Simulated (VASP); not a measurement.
Computed with PBE GGA, VASP's PBE PAW potentials (set 64) (plane waves; VASP 6.6.1).

VASP ran on this input.

POSCAR:
```
GaSb
1
    0.0000000000     3.1061202464     3.1061202464
    3.1061202464     0.0000000000     3.1061202464
    3.1061202464     3.1061202464     0.0000000000
Ga Sb
1 1
Direct
  0.0000000000   0.0000000000   0.0000000000
  0.2500000000   0.2500000000   0.2500000000
```

**INCAR**
```
LCHARG = .False.
SYSTEM = GaSb
ENCUT = 530   # plane-wave cut-off (eV)
GGA = PE   # PBE
LASPH = .True.
PREC = Accurate
EDIFF = 1E-7   # SCF stop (eV)
NSW = 1
NELM = 100   # most electronic steps
SIGMA = 0.1   # width (eV)
LMAXMIX = 4   # l cut-off of mixed one-centre charges
IBRION = 6
LWAVE = .False.
ALGO = Normal   # blocked Davidson
ISIF = 3   # ions, shape and volume
ISMEAR = 1
LREAL = .False.
NFREE = 2
POTIM = 0.015   # step
```

File KPOINTS:
```
Automatic mesh
0
Gamma
9 9 9
0 0 0
```

POTCAR, in this order: Ga_d Sb (PBE.64 set). Program: vasp_std.

The run wrote:

### OUTCAR
```


   1 f  =    6.241155 THz    39.214331 2PiTHz  208.182509 cm-1    25.811330 meV

   2 f  =    6.241155 THz    39.214331 2PiTHz  208.182509 cm-1    25.811330 meV

   3 f  =    6.241155 THz    39.214331 2PiTHz  208.182509 cm-1    25.811330 meV

   4 f/i=    0.004988 THz     0.031343 2PiTHz    0.166393 cm-1     0.020630 meV

   5 f/i=    0.004988 THz     0.031343 2PiTHz    0.166393 cm-1     0.020630 meV

   6 f/i=    0.004988 THz     0.031343 2PiTHz    0.166393 cm-1     0.020630 meV

 ELASTIC MODULI CONTR FROM IONIC RELAXATION (kBar)
 Direction    XX          YY          ZZ          XY          YZ          ZX
 --------------------------------------------------------------------------------
 XX          -0.0000     -0.0000     -0.0000      0.0000     -0.0000     -0.0000
 YY          -0.0000     -0.0000     -0.0000      0.0000      0.0000     -0.0000
 ZZ          -0.0000     -0.0000     -0.0000     -0.0000      0.0000     -0.0000
 XY           0.0000      0.0000     -0.0000   -147.0931     -0.0000     -0.0000
 YZ          -0.0000      0.0000      0.0000     -0.0000   -147.0931      0.0000
 ZX          -0.0000     -0.0000     -0.0000     -0.0000      0.0000   -147.0931
 --------------------------------------------------------------------------------

 TOTAL ELASTIC MODULI (kBar)
 Direction    XX          YY          ZZ          XY          YZ          ZX
 --------------------------------------------------------------------------------
 XX         719.4770    312.6624    312.6624     -0.0000     -0.0000      0.0000
 YY         312.6624    719.4770    312.6624      0.0000      0.0000     -0.0000
 ZZ         312.6624    312.6624    719.4770     -0.0000      0.0000     -0.0000
 XY          -0.0000      0.0000     -0.0000    353.2140     -0.0000     -0.0000
 YZ          -0.0000      0.0000      0.0000     -0.0000    353.2140      0.0000
 ZX           0.0000     -0.0000     -0.0000     -0.0000      0.0000    353.2140
 --------------------------------------------------------------------------------
```
(Selected blocks of OUTCAR.)


The compound is GaSb in the zinc blende structure. It was relaxed first, which changed the volume by +6 %.
